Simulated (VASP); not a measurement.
# SrFeTe3 (Pm-3m) in VASP: single point with LDA+U

Aim: the single point of SrFeTe3 with LDA+U.

Everything below comes from runs of VASP 6.6.1. Logs are shortened: lines on timing, memory, paths and dates and some standing lists are left out, and cuts for length are marked.

### 1 The cell of the first run

It takes space group Pm-3m (No. 221, cubic). Conventional cell: a = 4.410 Å, b = 4.410 Å, c = 4.410 Å, α = 90.00°, β = 90.00°, γ = 90.00°. Within 4.1 Å of Sr (site symmetry m-3m) lie 12 Te at 3.12 Å and 8 Fe at 3.82 Å. Within 2.9 Å of Fe (site symmetry m-3m) lie 6 Te at 2.21 Å. Within 2.9 Å of Te (site symmetry 4/mmm) lie 2 Fe at 2.21 Å.

### 2 Single point, LDA+U, collinear spin, ferromagnetic start

File INCAR:

```
SYSTEM = SrFeTe3
PREC = Accurate
ENCUT = 520
EDIFF = 1E-7
ISMEAR = -1
SIGMA = 0.02
LREAL = .FALSE.
LASPH = .TRUE.
NELM = 150
ALGO = Normal
ISIF = 2
LWAVE = .FALSE.
LCHARG = .FALSE.
ISPIN = 2
MAGMOM = 0 1.2 0 0 0
LORBIT = 11
LMAXMIX = 4
LDAU = .TRUE.
LDAUTYPE = 2
LDAUL = -1 2 -1
LDAUU = 0 2.25 0
LDAUJ = 0 0 0
LDAUPRINT = 1
NBANDS = 30
```

File KPOINTS:

```
regular mesh
0
G
  10 10 10
  0 0 0
```

File POSCAR:

```
SrFeTe3
1.0
    4.4101361000      0.0000000000      0.0000000000
    0.0000000000      4.4101361000      0.0000000000
    0.0000000000      0.0000000000      4.4101361000
Sr Fe Te
1 1 3
Direct
    0.0000000000      0.0000000000      0.0000000000
    0.5000000000      0.5000000000      0.5000000000
    0.0000000000      0.5000000000      0.5000000000
    0.5000000000      0.0000000000      0.5000000000
    0.5000000000      0.5000000000      0.0000000000
```

Potentials or basis: VASP PAW LDA potentials, release 64 (Sr_sv, Fe, Te).

Command:

```console
cat potpaw_LDA.64/Sr_sv/POTCAR potpaw_LDA.64/Fe/POTCAR potpaw_LDA.64/Te/POTCAR > POTCAR
mpirun -np 1 vasp_std > vasp.out
```

OUTCAR:

```text
SYSTEM = SrFeTe3
   PREC = Accurate
   ENCUT = 520
   EDIFF = 1E-7
   ISMEAR = -1
   LREAL = .FALSE.
   LASPH = .TRUE.
   NELM = 150
   ISIF = 2
   ISPIN = 2
   LORBIT = 11

 ion  position               nearest neighbor table
   1  0.000  0.000  0.000-   3 3.12   4 3.12   5 3.12   3 3.12   4 3.12   3 3.12   5 3.12   3 3.12
                             4 3.12   5 3.12   4 3.12   5 3.12   2 3.82   2 3.82   2 3.82   2 3.82
   2  0.500  0.500  0.500-   3 2.21   4 2.21   5 2.21   5 2.21   4 2.21   3 2.21   1 3.82   1 3.82
                             1 3.82   1 3.82   1 3.82   1 3.82   1 3.82   1 3.82
   3  0.000  0.500  0.500-   2 2.21   2 2.21   4 3.12   5 3.12   1 3.12   5 3.12   1 3.12   4 3.12
                             1 3.12   1 3.12   4 3.12   5 3.12   5 3.12   4 3.12
   4  0.500  0.000  0.500-   2 2.21   2 2.21   3 3.12   5 3.12   1 3.12   5 3.12   1 3.12   3 3.12
                             5 3.12   5 3.12   1 3.12   3 3.12   1 3.12   3 3.12
   5  0.500  0.500  0.000-   2 2.21   2 2.21   3 3.12   4 3.12   1 3.12   3 3.12   4 3.12   1 3.12
                             4 3.12   4 3.12   1 3.12   3 3.12   3 3.12   1 3.12

  LATTYP: Found a simple cubic cell.
 ALAT       =     4.4101361000

  Lattice vectors:

 A1 = (   4.4101361000,   0.0000000000,   0.0000000000)
 A2 = (   0.0000000000,   4.4101361000,   0.0000000000)
 A3 = (   0.0000000000,   0.0000000000,   4.4101361000)

Analysis of symmetry for initial positions (statically):
=====================================================================
 Subroutine PRICEL returns:
 Original cell was already a primitive cell.

 Routine SETGRP: Setting up the symmetry group for a
 simple cubic supercell.

 Subroutine GETGRP returns: Found 48 space group operations
 (whereof 48 operations were pure point group operations)
 out of a pool of 48 trial point group operations.

The static configuration has the point symmetry O_h .

Analysis of symmetry for dynamics (positions and initial velocities):
=====================================================================
 Subroutine PRICEL returns:
 Original cell was already a primitive cell.

 Routine SETGRP: Setting up the symmetry group for a
 simple cubic supercell.

 Subroutine GETGRP returns: Found 48 space group operations
 (whereof 48 operations were pure point group operations)
 out of a pool of 48 trial point group operations.

The dynamic configuration has the point symmetry O_h .

[... 186 lines left out ...]
  o =  0.8468  v =  0.0000  0.0000  0.0000  0.0000  0.0000  0.0000 -0.0821  0.0000  0.9966 -0.0000      0.0000  0.0000  0.0000  0.0000  0.0000  0.0000  0.0000  0.0000  0.0000  0.0000
  o =  0.8468  v =  0.0000  0.0000  0.0000  0.0000  0.0000  0.0000  0.9966 -0.0000  0.0821 -0.0000      0.0000  0.0000  0.0000  0.0000  0.0000  0.0000  0.0000  0.0000  0.0000  0.0000
  o =  0.8468  v =  0.0000  0.0000  0.0000  0.0000  0.0000  1.0000  0.0000  0.0000  0.0000  0.0000      0.0000  0.0000  0.0000  0.0000  0.0000  0.0000  0.0000  0.0000  0.0000  0.0000
  o =  0.8476  v =  0.0000 -0.8886  0.0000 -0.4586 -0.0000  0.0000  0.0000  0.0000  0.0000  0.0000      0.0000  0.0000  0.0000  0.0000  0.0000  0.0000  0.0000  0.0000  0.0000  0.0000
  o =  0.8476  v =  0.0000 -0.4586 -0.0000  0.8886  0.0000  0.0000  0.0000  0.0000  0.0000  0.0000      0.0000  0.0000  0.0000  0.0000  0.0000  0.0000  0.0000  0.0000  0.0000  0.0000
  o =  0.8476  v =  1.0000  0.0000  0.0000  0.0000  0.0000  0.0000  0.0000  0.0000  0.0000  0.0000      0.0000  0.0000  0.0000  0.0000  0.0000  0.0000  0.0000  0.0000  0.0000  0.0000

 number of electron      36.0000001 magnetization       0.0045039

 Free energy of the ion-electron system (eV)
  ---------------------------------------------------
  ext. energy  EPLUGINS =         0.00000000
  ---------------------------------------------------
  free energy    TOTEN  =       -15.98385214 eV

  energy without entropy =      -15.97943246  energy(sigma->0) =      -15.98164230

 E-fermi :  11.9014     XC(G=0): -12.0950

 val. band max:       11.8765143546   @ k =   0.2000   0.1000   0.1000
 cond. band min:      11.9131804623   @ k =   0.4000   0.2000   0.0000
 fundamental gap:      0.0366661077
 Fermi energy:        11.9013563651

 spin component 1

 k-point     1 :       0.0000    0.0000    0.0000
  band No.  band energies     occupation
      1     -23.1066      1.00000
      2      -5.5361      1.00000
      3      -5.5361      1.00000
      4      -5.5361      1.00000
      5      -4.3270      1.00000
      6       0.3757      1.00000
[... 1577 lines left out ...]
     29      20.0119      0.00000
     30      21.5504      0.00000

 [... further k-points ...]
[... 5 lines left out ...]
  --------------------------------------------------------------------------------------
  -------------------------------------------------------------------------------------
  Total       33.9190210     33.9190210     33.9190210      0.0000000     -0.0000000      0.0000000
  in kB      633.5748279    633.5748279    633.5748279      0.0000000     -0.0000000      0.0000000
  external PRESSURE =     633.5748279 kB  Pullay stress =       0.0000000 kB

 VOLUME and BASIS-vectors are now :
 -----------------------------------------------------------------------------
  energy-cutoff  :      520.00
  volume of cell :       85.77
      direct lattice vectors                 reciprocal lattice vectors
     4.410136100  0.000000000  0.000000000     0.226750372  0.000000000  0.000000000
     0.000000000  4.410136100  0.000000000     0.000000000  0.226750372  0.000000000
     0.000000000  0.000000000  4.410136100     0.000000000  0.000000000  0.226750372

 POSITION                                       TOTAL-FORCE (eV/Angst)
 -----------------------------------------------------------------------------------
      0.00000      0.00000      0.00000         0.000000      0.000000      0.000000
      2.20507      2.20507      2.20507         0.000000      0.000000      0.000000
      0.00000      2.20507      2.20507         0.000000      0.000000      0.000000
      2.20507      0.00000      2.20507         0.000000      0.000000      0.000000
      2.20507      2.20507      0.00000         0.000000      0.000000      0.000000
 -----------------------------------------------------------------------------------
    total drift:                                0.000000      0.000000      0.000000

  FREE ENERGIE OF THE ION-ELECTRON SYSTEM (eV)
  ---------------------------------------------------
  free  energy   TOTEN  =       -15.9838521381 eV

  energy  without entropy=      -15.9794324594  energy(sigma->0) =      -15.98164230

 total charge

# of ion       s       p       d       tot
------------------------------------------
    1        2.027   5.777   0.503   8.306
    2        0.534   0.831   7.582   8.947
    3        1.417   2.176   0.143   3.736
    4        1.417   2.176   0.143   3.736
    5        1.417   2.176   0.143   3.736
--------------------------------------------------
tot          6.812  13.135   8.514  28.461

 magnetization (x)

# of ion       s       p       d       tot
------------------------------------------
    1       -0.000   0.000   0.000   0.000
    2        0.000   0.000   0.003   0.003
    3        0.000   0.000  -0.000   0.000
    4        0.000   0.000  -0.000   0.000
    5        0.000   0.000  -0.000   0.000
--------------------------------------------------
tot          0.000   0.000   0.003   0.003
```

OSZICAR:

```text
N       E                     dE             d eps       ncg     rms          rms(c)
DAV:   1     0.261661380174E+03    0.26166E+03   -0.15132E+04  6720   0.116E+03
DAV:   2     0.594806181574E+01   -0.25571E+03   -0.23978E+03  7106   0.278E+02
DAV:   3    -0.152033042761E+02   -0.21151E+02   -0.20395E+02  8522   0.846E+01
DAV:   4    -0.161390325818E+02   -0.93573E+00   -0.92860E+00 10864   0.157E+01
DAV:   5    -0.161563755273E+02   -0.17343E-01   -0.17333E-01  8472   0.178E+00    0.383E+01
DAV:   6    -0.161203393627E+02    0.36036E-01   -0.10403E+00  9394   0.139E+01    0.243E+01
DAV:   7    -0.196292166669E+02   -0.35089E+01   -0.16895E+01  9094   0.568E+01    0.185E+01
DAV:   8    -0.159255971753E+02    0.37036E+01   -0.98543E+00  8820   0.579E+01    0.393E+00
DAV:   9    -0.159806236227E+02   -0.55026E-01   -0.58673E-01  8292   0.318E+00    0.160E+00
DAV:  10    -0.159829447812E+02   -0.23212E-02   -0.15361E-02  9900   0.610E-01    0.100E+00
DAV:  11    -0.159834287447E+02   -0.48396E-03   -0.18614E-03 10132   0.386E-01    0.546E-01
DAV:  12    -0.159837597219E+02   -0.33098E-03   -0.12964E-03 10110   0.333E-01    0.141E-01
DAV:  13    -0.159838199620E+02   -0.60240E-04   -0.16773E-04 10086   0.874E-02    0.848E-02
DAV:  14    -0.159838317270E+02   -0.11765E-04   -0.28629E-05  9668   0.537E-02    0.444E-02
DAV:  15    -0.159838518289E+02   -0.20102E-04   -0.79738E-05 10598   0.954E-02    0.240E-02
DAV:  16    -0.159838521757E+02   -0.34677E-06   -0.49432E-06  7852   0.121E-02    0.127E-02
DAV:  17    -0.159838521381E+02    0.37607E-07   -0.24526E-07  7088   0.462E-03
   1 F= -.15983852E+02 E0= -.15981642E+02  d E =-.441968E-02  mag=     0.0013
```

stdout:

```text
POSCAR found type information on POSCAR SrFeTe
 POSCAR found :  3 types and       5 ions
 scaLAPACK will be used
 LDA part: xc-table for (Slater(with rela. corr.)+CA(PZ))
 , standard interpolation
 POSCAR, INCAR and KPOINTS ok, starting setup
 FFT: planning ... GRIDC
 FFT: planning ... GRID_SOFT
 FFT: planning ... GRID
 WAVECAR not read
 entering main loop
```

Run time: 2.6 min. Hardware: 1 thread of Intel Xeon Platinum 8488C (Sapphire Rapids), shared host; peak memory 0.35 GiB.

Results:

| Item | Value |
| --- | --- |
| Free energy | -15.9839 eV |
| Pressure | 63.4 GPa |
| Band gap on the k mesh | zero (filled and empty bands overlap) |
| Net moment | 0.00 μB per cell |
| Valence electrons inside the program's atomic spheres | Sr 8.31; Fe 8.95; Te 3.74 |

Eigenvalues of the final occupation matrices:
```tsv
site	spin	trace	eigenvalues
site 2 d	1	3.83	0.64 0.64 0.85 0.85 0.85
site 2 d	2	3.83	0.64 0.64 0.85 0.85 0.85
```

Caveat: the cell stands under pressure; the moments typed at the start vanished in this run; spin-orbit coupling is left out, which moves the levels of the heavy elements; the U is typed as a test and isn't derived for this compound. The state reached can hang on the start; a lower one may exist.

The gap in the log of VASP goes by the Fermi energy; the results here count the filled bands.